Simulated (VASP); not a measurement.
Set up this calculation in VASP 6.6.1, as the native input.

```
Task                    : density of states
Functional              : PBE
Potentials or basis     : VASP PAW PBE potentials, release 64 (In_d, Sb, O)
Cutoff                  : 520 eV
k mesh                  : 6 × 4 × 4
Occupations             : gaussian, width 0.03 eV
Spin                    : no spin polarisation
k mesh for the DOS      : 9 × 6 × 6
Occupations for the DOS : tetrahedron
Further INCAR settings  : ALGO = Normal; EDIFF = 1e-06; NBANDS = 40
```

Crystal: InSbO2.

```xyz
8
Lattice="4.2530 0.0000 0.0000 0.0000 5.9680 0.0000 0.0000 0.0000 6.8288" Properties=species:S:1:pos:R:3 pbc="T T T"
In    3.1897    1.6096    1.7596
In    1.0632    4.3583    1.7596
Sb    3.1897    4.6466    5.5418
Sb    1.0632    1.3214    5.5418
O     3.1897    4.1599    0.6107
O     3.1897    0.7181    5.7466
O     1.0632    1.8080    0.6107
O     1.0632    5.2499    5.7466
```

The cell was built by a generator and needn't be a form met in nature.

These files were run (other wordings do the same):

POSCAR

```
InSbO2
1.0
    4.2529900000      0.0000000000      0.0000000000
    0.0000000000      5.9679600000      0.0000000000
    0.0000000000      0.0000000000      6.8287600000
In Sb O
2 2 4
Direct
    0.7500000000      0.2697150000      0.2576720000
    0.2500000000      0.7302850000      0.2576720000
    0.7500000000      0.7785840000      0.8115340000
    0.2500000000      0.2214160000      0.8115340000
    0.7500000000      0.6970470000      0.0894250000
    0.7500000000      0.1203260000      0.8415260000
    0.2500000000      0.3029530000      0.0894250000
    0.2500000000      0.8796740000      0.8415260000
```

INCAR.step1

```
SYSTEM = InSbO2
  ALGO = Normal
  EDIFF = 1E-6
  ENCUT = 520
  GGA = PE
  ISIF = 2
  ISMEAR = 0
  KPAR = 4
  LASPH = .True.
  LCHARG = .True.
  LREAL = .False.
  LWAVE = .False.
  NBANDS = 40
  NELM = 80
  PREC = Accurate
  SIGMA = 0.03
```

KPOINTS.step1

```
k-points
0
Gamma
  6 4 4
  0 0 0
```

INCAR.step2

```
SYSTEM = InSbO2
  ALGO = Normal
  EDIFF = 1E-6
  ENCUT = 520
  GGA = PE
  ICHARG = 11
  ISIF = 2
  ISMEAR = -5
  KPAR = 4
  LASPH = .True.
  LCHARG = .False.
  LORBIT = 10
  LREAL = .False.
  LWAVE = .False.
  NBANDS = 40
  NEDOS = 2001
  NELM = 80
  PREC = Accurate
  SIGMA = 0.03
```

KPOINTS.step2

```
k-points
0
Gamma
  9 6 6
  0 0 0
```

Potentials or basis: VASP PAW PBE potentials, release 64 (In_d, Sb, O).

Run with:

```console
$ cat potpaw_PBE.64/In_d/POTCAR potpaw_PBE.64/Sb/POTCAR potpaw_PBE.64/O/POTCAR > POTCAR
$ cp INCAR.step1 INCAR
$ cp KPOINTS.step1 KPOINTS
$ mpirun -np 4 vasp_std > vasp.out
$ cp INCAR.step2 INCAR
$ cp KPOINTS.step2 KPOINTS
$ mpirun -np 4 vasp_std > vasp.out
```

Results of the run:

* Valence electrons inside the program's atomic spheres: In 11.21; Sb 2.28; O 4.97, 5.01

Run time: 2.9 min on 4 MPI ranks on Intel(R) Xeon(R) Platinum 8375C CPU @ 2.90GHz (Ice Lake), with other jobs on the host, peak memory 0.58 GiB a rank.
